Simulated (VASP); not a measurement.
Computed with PBEsol GGA, VASP's PBE PAW potentials (set 64) (plane waves; VASP).

Input for VASP

File POSCAR:
```
InP
1.0
  5.7878152967   0.0000000000   0.0000000000
  0.0000000000   4.1268021395   0.0000000000
  0.0000000000   0.0000000000   4.1967665704
In P
2 2
Cartesian
  0.0087375945   0.0000000000   0.0000000000
  2.9026452428   2.0634010697   2.0983832852
  1.4382162297   0.0000000000   2.0983832852
  4.3321238781   2.0634010697   0.0000000000
```

File KPOINTS:
```
kpoints
0
gamma
4 5 5
0 0 0
```

### INCAR
```
# general
SYSTEM  = InP
PREC    = Accurate
ENCUT   = 400
LREAL   = F   # projection in real space or not
LASPH   = T

# electronic loop
EDIFF   = 1E-6
NELM    = 100
ALGO    = Normal
LMAXMIX = 4   # l cut-off of mixed one-centre charges

# smearing
ISMEAR  = 0
SIGMA   = 0.05   # width (eV)

# functional
GGA     = PS

# ions
ISIF    = 2

# output
LWAVE   = T
LCHARG  = F
LORBIT  = 11   # lm-projected
```

File KPOINTS_OPT:
```
k-points along high-symmetry lines
15
Line-mode
Reciprocal
  0.000000   0.000000   0.000000 ! GAMMA
  0.500000   0.500000   0.000000 ! S

  0.000000   0.000000   0.000000 ! GAMMA
  0.000000   0.000000   0.500000 ! Z

  0.000000   0.000000   0.000000 ! GAMMA
  0.500000   0.000000   0.000000 ! X

  0.000000   0.000000   0.000000 ! GAMMA
  0.000000   0.500000   0.000000 ! Y

  0.000000   0.000000   0.000000 ! GAMMA
  0.500000   0.000000   0.500000 ! U

  0.000000   0.000000   0.000000 ! GAMMA
  0.000000   0.500000   0.500000 ! T

  0.500000   0.500000   0.000000 ! S
  0.500000   0.500000   0.500000 ! R

  0.000000   0.000000   0.500000 ! Z
  0.500000   0.500000   0.500000 ! R
```

POTCAR, in this order: In_d P (PBE.64 set). Program: vasp_std.

Output of the run:

**OSZICAR**
```
       N       E                     dE             d eps       ncg     rms          rms(c)
DAV:   1     0.273739451904E+03    0.27374E+03   -0.14604E+04  1188   0.157E+03
DAV:   2     0.714204643166E+01   -0.26660E+03   -0.26196E+03  1236   0.385E+02
DAV:   3    -0.181222419858E+02   -0.25264E+02   -0.25080E+02  1482   0.140E+02
DAV:   4    -0.190495883666E+02   -0.92735E+00   -0.92631E+00  1416   0.289E+01
DAV:   5    -0.191019789799E+02   -0.52391E-01   -0.52387E-01  1862   0.581E+00    0.787E+00
DAV:   6    -0.183451523833E+02    0.75683E+00   -0.16808E+00  1626   0.197E+01    0.448E+00
DAV:   7    -0.182862688455E+02    0.58884E-01   -0.61503E-01  1860   0.552E+00    0.154E+00
DAV:   8    -0.182790272561E+02    0.72416E-02   -0.79896E-02  1766   0.355E+00    0.558E-01
DAV:   9    -0.182782798176E+02    0.74744E-03   -0.12804E-02  1668   0.186E+00    0.219E-01
DAV:  10    -0.182782743665E+02    0.54512E-05   -0.10458E-03  1762   0.402E-01    0.128E-01
DAV:  11    -0.182783191390E+02   -0.44773E-04   -0.41173E-04  1844   0.188E-01    0.961E-02
DAV:  12    -0.182783186555E+02    0.48344E-06   -0.32840E-05  1348   0.395E-02    0.316E-02
DAV:  13    -0.182783198901E+02   -0.12346E-05   -0.50497E-06  1202   0.114E-02    0.993E-03
DAV:  14    -0.182783195136E+02    0.37656E-06   -0.20603E-06  1006   0.862E-03
   1 F= -.18278320E+02 E0= -.18278320E+02  d E =-.328591E-11
       N       E                     dE             ncg
       N       E                     dE             ncg
       N       E                     dE             ncg
       N       E                     dE             ncg
       N       E                     dE             ncg
```

### OUTCAR
```
------------------------ aborting loop because EDIFF is reached ----------------------------------------
  FORCE on cell =-STRESS in cart. coord.  units (eV):
  Direction    XX          YY          ZZ          XY          YZ          ZX
  --------------------------------------------------------------------------------------
  Total        0.7296837      0.9165206      0.0014954      0.0000000      0.0000000      0.0000000
  in kB       11.6627804     14.6490579      0.0239018      0.0000000      0.0000000      0.0000000
  external PRESSURE =       8.7785800 kB  Pullay stress =       0.0000000 kB
  volume of cell :      100.24
      direct lattice vectors                 reciprocal lattice vectors
     5.787815297  0.000000000  0.000000000     0.172776764  0.000000000  0.000000000
     0.000000000  4.126802139  0.000000000     0.000000000  0.242318378  0.000000000
     0.000000000  0.000000000  4.196766570     0.000000000  0.000000000  0.238278680
  FREE ENERGIE OF THE ION-ELECTRON SYSTEM (eV)
  ---------------------------------------------------
  free  energy   TOTEN  =       -18.2783195136 eV

  energy  without entropy=      -18.2783195135  energy(sigma->0) =      -18.27831951

 total charge

# of ion       s       p       d       tot
------------------------------------------
    1        0.829   0.780   9.901  11.510
    2        0.829   0.780   9.901  11.510
    3        1.026   1.483   0.000   2.509
    4        1.026   1.483   0.000   2.509
--------------------------------------------------
tot          3.711   4.525  19.802  28.038
```
(Selected blocks of OUTCAR.)

The compound is InP in the zinc blende structure. This cell is a bulk model of a (110) film, without a surface: it is compressed in the plane (x and y) and almost free of stress along z. Measured against cubic zinc blende, the two in-plane strains are unequal, with x compressed more than y.
